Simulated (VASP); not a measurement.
Data:

```
TlCl
1.0
    3.82064     0.00000     0.00000
    0.00000     3.82064     0.00000
    0.00000     0.00000     3.82064
Tl Cl
1 1
Direct
  0.00000   0.00000   0.00000
  0.50000   0.50000   0.50000
```

Calculation: SCAN meta-GGA, VASP's PBE PAW potentials (set 64) (plane waves; VASP). Settings: 520 eV cut-off, 8×8×8 Γ-centred mesh, tetrahedra with Blöchl corrections, potentials Tl_d Cl.

Unless said otherwise, spin-orbit coupling is left out, though it shifts the bands of the heavy elements here.

**Question.** Estimate the energy per atom (σ→0), band gap (over mesh and band path) with the smallest direct gap where there is one.

**Answer.** 
```yaml
band gap (over mesh and band path): 2.43 eV
smallest direct gap (over mesh and band path): 2.43 eV
energy per atom (σ→0): -41.215 eV/atom
```

The compound is TlCl in the CsCl type structure. It was relaxed first.
